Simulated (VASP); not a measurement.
## LaScN2 (distorted ordered alloy on wurtzite lattice), PBEsol single-point calculation: VASP's output and the unnamed code's

POSCAR

```
Sc La N
 1.0000000000000000
     3.8736000000000002    0.0734000000000000    0.0169000000000000
    -1.8732000000000000    3.3557000000000001    0.0343000000000000
     0.0253000000000000    0.0738000000000000    5.7218999999999998
 Sc  La  N
   1   1   2
Cartesian
  0.0876104000000002  2.3599843100000002  5.7256182100000004
  2.0307715900000001  1.2333257100000001  2.7326572199999997
  0.0908317200000003  2.2808616700000002  2.0335343600000000
  1.9882667799999998  1.2523109000000001  5.3088279999999992
```

VASP ran with the recommended PBE PAW datasets (32 valence electrons in the cell).

From OUTCAR

```
k-points           NKPTS =     76   k-points in BZ     NKDIM =     76   number of bands    NBANDS=     24

   NELECT =      32.0000    total number of electrons

   dimension x,y,z NGX =    30 NGY =   30 NGZ =   48
   dimension x,y,z NGXF=    60 NGYF=   60 NGZF=   96

  energy-cutoff  :      520.00
  volume of cell :       75.15
      direct lattice vectors                 reciprocal lattice vectors
     3.873600000  0.073400000  0.016900000     0.255467958  0.142636238 -0.002969275
    -1.873200000  3.355700000  0.034300000    -0.005572050  0.294928649 -0.003779297
     0.025300000  0.073800000  5.721900000    -0.000721139 -0.002189239  0.174798548

 k-points in reciprocal lattice and weights: KPOINTS created by Atomic Simulation Env
   0.00000000  0.00000000  0.00000000       0.007
   0.16666667 -0.00000000  0.00000000       0.014
   0.33333333 -0.00000000  0.00000000       0.014
   0.50000000 -0.00000000  0.00000000       0.007
   0.00000000  0.16666667  0.00000000       0.014
   0.16666667  0.16666667  0.00000000       0.014
   0.33333333  0.16666667  0.00000000       0.014
   0.50000000  0.16666667  0.00000000       0.014
   ...

 E-fermi :   4.7151

 k-point     1 :       0.0000    0.0000    0.0000
  band No.  band energies     occupation
      1     -43.3582      2.00000
      2     -26.1833      2.00000
      3     -22.2204      2.00000
      4     -22.0389      2.00000
      5     -22.0198      2.00000
      6     -10.4350      2.00000
      7      -9.7574      2.00000
      8      -9.6933      2.00000
      9      -7.3507      2.00000
     10      -6.6149      2.00000
     11       2.2448      2.00000
     12       2.4061      2.00000
     13       2.5869      2.00000
     14       3.2594      2.00000
     15       3.3459      2.00000
     16       3.9722      2.00000
     17       6.0816      0.00000
     18       7.4977      0.00000
     19       7.7116      0.00000
     20       8.0441      0.00000
     21       8.7245      0.00000
     22       8.8834      0.00000
     23       8.9182      0.00000
     24       9.0334      0.00000

 k-point     2 :       0.1667   -0.0000    0.0000
  band No.  band energies     occupation
      1     -43.3571      2.00000
      2     -26.1536      2.00000
      3     -22.2184      2.00000
      4     -22.0579      2.00000
      5     -22.0237      2.00000
      6     -10.6522      2.00000
      7     -10.0760      2.00000
      8      -9.7564      2.00000
      9      -7.0673      2.00000
     10      -6.3211      2.00000
     11       2.1534      2.00000
     12       2.6224      2.00000
     13       2.6936      2.00000
     14       3.1457      2.00000
     15       3.4674      2.00000
     16       4.0110      2.00000
     17       6.6453      0.00000
     18       6.9332      0.00000
     19       7.6584      0.00000
     20       8.2350      0.00000
     21       8.7996      0.00000
     22       8.9228      0.00000
     23       8.9976      0.00000
     24       9.0310      0.00000

 k-point     3 :       0.3333   -0.0000    0.0000
  band No.  band energies     occupation
      1     -43.3548      2.00000
      2     -26.0930      2.00000
      3     -22.2144      2.00000
      4     -22.0956      2.00000
      5     -22.0312      2.00000
      6     -11.3645      2.00000
      7     -10.0848      2.00000
      8      -9.8803      2.00000
      9      -6.7778      2.00000
     10      -5.8822      2.00000
     11       2.0899      2.00000
     12       2.6608      2.00000
     13       3.1430      2.00000
     14       3.3696      2.00000
     15       3.7943      2.00000
     16       4.1400      2.00000
     17       6.3292      0.00000
     18       7.2079      0.00000
     19       7.7937      0.00000
     20       8.3002      0.00000
     21       8.8120      0.00000
     22       8.9003      0.00000
     23       8.9272      0.00000
     24       9.0051      0.00000

 k-point     4 :       0.5000   -0.0000    0.0000
  band No.  band energies     occupation
      1     -43.3537      2.00000
      2     -26.0621      2.00000
      3     -22.2124      2.00000
      4     -22.1144      2.00000
      5     -22.0349      2.00000
      6     -11.6849      2.00000
      7     -10.0447      2.00000
      8      -9.9370      2.00000
      9      -6.6632      2.00000
     10      -5.7516      2.00000
     11       2.0993      2.00000
     12       2.5615      2.00000
     13       3.3596      2.00000
     14       3.6759      2.00000
     15       3.9951      2.00000
     16       4.2726      2.00000
     17       6.5215      0.00000
     18       7.1322      0.00000
     19       7.8971      0.00000
     20       8.0494      0.00000
     21       8.6422      0.00000
     22       8.8172      0.00000
     23       8.9238      0.00000
     24       8.9738      0.00000

 ...

  Total       -2.6434756     -3.6155589     -2.4055986     -0.4296226     -0.7931392     -0.3530612
  in kB      -56.3580809    -77.0825949    -51.2866175     -9.1594203    -16.9094827     -7.5271543
  external PRESSURE =     -61.5757644 kB  Pullay stress =       0.0000000 kB

 POSITION                                       TOTAL-FORCE (eV/Angst)
 -----------------------------------------------------------------------------------
      0.08761      2.35998      5.72562         0.035887      0.020642     -0.114361
      2.03077      1.23333      2.73266        -0.013295     -0.490363     -0.153890
      0.09083      2.28086      2.03353        -0.081161      0.368686      0.281351
      1.98827      1.25231      5.30883         0.058570      0.101035     -0.013100
 -----------------------------------------------------------------------------------
    total drift:                                0.000000     -0.000179      0.000006

  FREE ENERGIE OF THE ION-ELECTRON SYSTEM (eV)
  ---------------------------------------------------
  free  energy   TOTEN  =       -34.8702109658 eV

  energy  without entropy=      -34.8702109657  energy(sigma->0) =      -34.87021097
```

The two codes use different PAW datasets and cutoffs. VASP's cell holds 32 valence electrons and the unnamed code's 32. The unnamed code's stress includes a Pulay correction; VASP's doesn't.

Question: What does the unnamed code give for the same cell and level of theory?

Answer: gap between bands v and c on the k mesh 1.74 eV; least direct gap on the k mesh 2.09 eV; pressure -6.3 GPa; largest force 0.51 eV/Å.

The unnamed code printed

```
SCF 1 converged in 8 iterations: F = -9035.289598 eV  dr2 = 1.57e-8
  greatest PAW one-centre occupation: 0.998 electrons in one spin orbital (limit 2), on the Sc atom at site 0 (counted from 0), in its partial waves of l = 0
SCF converged after 8 iterations
Free energy (F): -9035.289598 eV
Harris-Foulkes:  -9035.289598 eV  (|F-HF|=8.91e-9)
Internal energy: -9035.289598 eV  (E = F + TS)
E sigma→0 (E₀):  -9035.289598 eV
Fermi energy:    9.163665 eV
--- Per-component energies (eV) ---
  E_band       = -195.638485
  E_kinetic    = 710.352667
  E_local      = -1712.837711  (includes V_loc(G=0)·N_el)
  E_nonlocal   = 270.400666
  E_hartree    = 590.999986
  E_xc         = -361.299739
  E_vxc        = -428.473329  (∫ρ·V_xc dr)
  E_paw        = -6504.143906  (= ΣΔE_a)
  E_vpaw       = -217.081009  (= ΣTr[D̂ρ^β])
  E_aug_tail   = 0.000186  (compensation charges beyond the density's cutoff)
  E_ewald      = -2029.116478
  E_core_change = 0.354732  (= ΣΔE_core)
  E_smearing   = -0.000000  (= −TS)
  E_closure    = 0.000000  (closes the sum)
  Σ components = -9035.289598   (vs F -9035.289598, Δ=0.00e0)
--- Forces (eV/Å), atoms counted from 1 ---
  atom   1  Sc     0.04424783     0.02056257    -0.06779416
  atom   2  La    -0.01338523    -0.48844324    -0.15633575
  atom   3  N     -0.08207614     0.36718197     0.22377067
  atom   4  N      0.05121619     0.10070215     0.00040452
  max |Σ_I F_I| component: 4.53e-5 eV/Å
--- Stress (GPa, compression-positive) ---
       -5.721696      -0.901588      -0.751475
       -0.901588      -7.793375      -1.685843
       -0.751475      -1.685843      -5.270541
  P = ⅓ Tr σ = -6.2619 GPa (-62.619 kbar)
--- Band table (eV; the first three rows and the last of 76) ---
  k-point 0: bands = ["-39.3904", "-22.2174", "-18.2535", "-18.0704", "-18.0533", "-6.4590", "-5.7808", "-5.7161", "-3.3839", "-2.6493", "6.2130", "6.3746", "6.5547", "7.2254", "7.3119", "7.9423", "10.0314", "11.4587", "11.6695", "11.9360", "12.6290"]
  k-point 1: bands = ["-39.3904", "-22.2186", "-18.2499", "-18.0703", "-18.0533", "-6.5666", "-5.7808", "-5.7180", "-3.2293", "-2.5553", "6.2059", "6.2611", "6.3736", "7.1628", "7.2531", "7.3705", "10.5105", "11.7153", "11.8855", "12.0210", "12.5935"]
  k-point 2: bands = ["-39.3904", "-22.2198", "-18.2462", "-18.0703", "-18.0533", "-6.6647", "-5.7808", "-5.7193", "-3.1086", "-2.4296", "5.9739", "6.2115", "6.3751", "6.9136", "7.0999", "7.1963", "10.9294", "11.9637", "12.1281", "12.2182", "12.4220"]
  k-point 75: bands = ["-39.3848", "-22.0762", "-18.2450", "-18.1460", "-18.0870", "-7.6795", "-6.1747", "-6.0709", "-2.3131", "-1.9346", "5.5332", "6.5453", "7.0199", "7.2936", "7.9547", "8.1019", "11.3347", "11.5582", "11.9770", "12.0992", "12.5463"]
```

Run time: the PBEsol single point behind this (4 atoms in its input) took 97 s on one MPI rank of Intel Xeon 6975P-C. The command was `mpirun -np 1 vasp_std`. The host was shared with other jobs.
